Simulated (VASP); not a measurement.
A convergence study with VASP on AgCl (rock salt): a few settings are varied, all else stays as given below, so the limit is that of these other settings. The cell's lengths are 1 % over those of the tabulated start and one atom is moved, so it is off equilibrium.

```
AgCl
1.0
    0.00000     2.80275     2.80275
    2.80275     0.00000     2.80275
    2.80275     2.80275     0.00000
Ag Cl
1 1
Cartesian
  0.00000   0.00000   0.00000
  2.86335   2.80275   2.80275
```

Method: PBE GGA, VASP's PBE PAW potentials (set 64) (plane waves; VASP). The last row used: LREAL = Auto, 600 eV cut-off, 7×7×7 Γ-centred mesh, Gaussian smearing of 0.050 eV, potentials Ag Cl.

Gaps are read on the run's mesh, which can miss a band edge.

| setting | E (eV/atom) | pressure (GPa) | gap on the mesh (eV) | plane waves |
|---|---|---|---|---|
| ENCUT = 300, LREAL = .FALSE., PREC = Normal | -2.7013 | -0.24 | 0.978 | 531 |
| ENCUT = 400, LREAL = .FALSE., PREC = Normal | -2.6997 | -0.11 | 0.990 | 821 |
| ENCUT = 500, LREAL = .FALSE., PREC = Normal | -2.6998 | 0.07 | 0.992 | 1139 |
| ENCUT = 600, LREAL = .FALSE., PREC = Normal | -2.6998 | 0.10 | 0.992 | 1483 |
| ENCUT = 300, LREAL = .FALSE., PREC = Accurate | -2.7014 | -0.25 | 0.978 | 531 |
| ENCUT = 400, LREAL = .FALSE., PREC = Accurate | -2.6997 | -0.10 | 0.990 | 821 |
| ENCUT = 500, LREAL = .FALSE., PREC = Accurate | -2.6998 | 0.07 | 0.992 | 1139 |
| ENCUT = 600, LREAL = .FALSE., PREC = Accurate | -2.6998 | 0.10 | 0.992 | 1483 |
| ENCUT = 300, LREAL = Auto, PREC = Normal | -2.7016 | -0.27 | 0.977 | 531 |
| ENCUT = 400, LREAL = Auto, PREC = Normal | -2.6996 | -0.16 | 0.990 | 821 |
| ENCUT = 500, LREAL = Auto, PREC = Normal | -2.7004 | 0.10 | 0.992 | 1139 |
| ENCUT = 600, LREAL = Auto, PREC = Normal | -2.7006 | 0.15 | 0.992 | 1483 |
| ENCUT = 300, LREAL = Auto, PREC = Accurate | -2.7018 | -0.26 | 0.978 | 531 |
| ENCUT = 400, LREAL = Auto, PREC = Accurate | -2.7000 | -0.10 | 0.990 | 821 |
| ENCUT = 500, LREAL = Auto, PREC = Accurate | -2.7002 | 0.10 | 0.992 | 1139 |
| ENCUT = 600, LREAL = Auto, PREC = Accurate | -2.7000 | 0.07 | 0.992 | 1483 |

Left out are rungs that failed or repeat a setting and relaxations that didn't move; long series are thinned to 24 rows.

The compound is AgCl in the rock salt structure. The cell was not relaxed at this level, it is distorted from the ideal structure.
